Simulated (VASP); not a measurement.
Given:

```yaml
crystal:
  lattice:
    - [0.00000, 3.16418, 3.16418]
    - [3.16418, 0.00000, 3.16418]
    - [3.16418, 3.16418, 0.00000]
  atoms:
    - { symbol: Mg, position: [0.25000, 0.25000, 0.25000] }
    - { symbol: Mg, position: [0.75000, 0.75000, 0.75000] }
    - { symbol: Si, position: [0.00000, 0.00000, 0.00000] }
```

These are r2SCAN meta-GGA, VASP's PBE PAW potentials (set 64) (plane waves; VASP) values and carry that method's errors. Run with 480 eV cut-off, 6×6×6 Γ-centred mesh, Gaussian smearing of 0.050 eV, potentials Mg Si.

Each row applies one change to this cell, which was relaxed at other settings and keeps the small stress of the first row; at a fixed cut-off the stress holds a Pulay part, so it need not integrate to ΔE exactly. Stress is in GPa, positive when the cell is compressed; gaps are those on the k-mesh, and 0.00 means metallic.

| change | ΔE (meV/atom) | σxx | σyy | σzz | largest shear component, with its sign (GPa) | largest force (eV/Å) | gap (eV) |
|---|---|---|---|---|---|---|---|
| none | 0.0 | -0.02 | -0.02 | -0.02 | 0.00 | 0.000 | 0.44 |
| shear strain γ_xy = +3.0 % with the ions relaxed | [?] | [?] | [?] | [?] | [?] | [?] | [?] |
| isotropic strain of +1.5 % | [?] | [?] | [?] | [?] | [?] | [?] | [?] |
| biaxial strain of +1.0 % in the xz plane | 2.0 | -1.49 | -0.47 | -1.49 | 0.00 | 0.000 | 0.40 |
| biaxial strain of -4.0 % in the xy plane | 35.2 | 7.27 | 7.27 | 2.46 | 0.00 | 0.000 | 0.21 |
| biaxial strain of +0.5 % in the yz plane | 0.5 | -0.26 | -0.77 | -0.77 | 0.00 | 0.000 | 0.42 |
| biaxial strain of -0.5 % in the yz plane | 0.5 | 0.23 | 0.76 | 0.76 | 0.00 | 0.000 | 0.41 |
| atom 1 (Mg) moved by 0.150 Å along z | 16.9 | 0.15 | 0.15 | 0.51 | -0.58 | 0.679 | 0.26 |
| isotropic strain of -4.0 % | 63.1 | 9.21 | 9.21 | 9.21 | 0.00 | 0.000 | 0.28 |

Question: What belongs in the gaps?

Answer: 
- isotropic strain of +1.5 %, ΔE (meV/atom): 7.7
- isotropic strain of +1.5 %, σxx: -2.44
- isotropic strain of +1.5 %, σyy: -2.44
- isotropic strain of +1.5 %, σzz: -2.44
- isotropic strain of +1.5 %, largest shear component, with its sign (GPa): 0.00
- isotropic strain of +1.5 %, largest force (eV/Å): 0.000
- isotropic strain of +1.5 %, gap (eV): 0.49
- shear strain γ_xy = +3.0 % with the ions relaxed, ΔE (meV/atom): 3.0
- shear strain γ_xy = +3.0 % with the ions relaxed, σxx: 0.03
- shear strain γ_xy = +3.0 % with the ions relaxed, σyy: 0.03
- shear strain γ_xy = +3.0 % with the ions relaxed, σzz: 0.02
- shear strain γ_xy = +3.0 % with the ions relaxed, largest shear component, with its sign (GPa): -1.52
- shear strain γ_xy = +3.0 % with the ions relaxed, largest force (eV/Å): 0.000
- shear strain γ_xy = +3.0 % with the ions relaxed, gap (eV): 0.25

Failed runs are left out, and for metals the shear rows, which the mesh's noise covers.

The compound is Mg2Si in the antifluorite structure.
